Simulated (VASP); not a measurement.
The input files of a VASP run:

INCAR:
```
SYSTEM = Cu3Au
PREC = Accurate
ENCUT = 400
EDIFF = 1E-6
NELM = 100
ALGO = Normal
LREAL = .FALSE.
LASPH = .TRUE.
ISMEAR = 1
SIGMA = 0.1
GGA = PE
LMAXMIX = 6
LWAVE = .FALSE.
LCHARG = .FALSE.
ISIF = 2
ISPIN = 2
MAGMOM = 1.0 1.0 1.0 1.0 1.0 1.0
```

### POSCAR
```
Cu3Au
1
    3.7500000000     0.0000000000     0.0000000000
    0.0000000000     3.7500000000     0.0000000000
    0.0000000000     0.0000000000     3.7500000000
Cu Au
3 1
Direct
  0.0000000000   0.5000000000   0.5000000000
  0.5000000000   0.0000000000   0.5000000000
  0.5000000000   0.5000000000   0.0000000000
  0.0000000000   0.0000000000   0.0000000000
```

**KPOINTS**
```
Automatic mesh
0
Gamma
6 6 6
0 0 0
```

POTCAR, in this order: Cu Au (PBE.64 set). Program: vasp_std.

One choice in this input is risky. Which, and does it do harm here?

The risk: MAGMOM holds more values than there are atoms. Here it does no harm: the run (PBE GGA, plane waves, VASP's PBE PAW potentials (set 64)) converges to the same energy and pressure as with the safe setting.
OSZICAR:
```
       N       E                     dE             d eps       ncg     rms          rms(c)
DAV:   1     0.331178786868E+03    0.33118E+03   -0.17087E+04  2348   0.210E+03
DAV:   2     0.124019430395E+02   -0.31878E+03   -0.30500E+03  2264   0.389E+02
DAV:   3    -0.159324208522E+02   -0.28334E+02   -0.27018E+02  2508   0.155E+02
DAV:   4    -0.166045345905E+02   -0.67211E+00   -0.67037E+00  2844   0.290E+01
DAV:   5    -0.166153747461E+02   -0.10840E-01   -0.10839E-01  3212   0.278E+00    0.189E+01
DAV:   6    -0.159274935485E+02    0.68788E+00   -0.24093E+01  2500   0.112E+02    0.797E+00
DAV:   7    -0.145974669167E+02    0.13300E+01   -0.69736E+00  2636   0.871E+01    0.473E+00
DAV:   8    -0.145915166732E+02    0.59502E-02   -0.48435E-01  3152   0.744E+00    0.329E+00
DAV:   9    -0.145782113027E+02    0.13305E-01   -0.15133E-01  3480   0.899E+00    0.112E+00
DAV:  10    -0.145653947878E+02    0.12817E-01   -0.38392E-02  3440   0.449E+00    0.267E-01
DAV:  11    -0.145652879361E+02    0.10685E-03   -0.85433E-03  3444   0.985E-01    0.169E-01
DAV:  12    -0.145652987701E+02   -0.10834E-04   -0.46199E-04  2996   0.271E-01    0.850E-02
DAV:  13    -0.145652597187E+02    0.39051E-04   -0.13050E-04  3460   0.160E-01    0.117E-02
DAV:  14    -0.145652602724E+02   -0.55369E-06   -0.16711E-05  3184   0.364E-02    0.274E-03
DAV:  15    -0.145652601296E+02    0.14279E-06   -0.49150E-07  1312   0.126E-02
   1 F= -.14565260E+02 E0= -.14565767E+02  d E =0.152164E-02  mag=    -0.0000
```

The compound is Cu3Au in the L1_2 structure. The cell was not relaxed at this level.
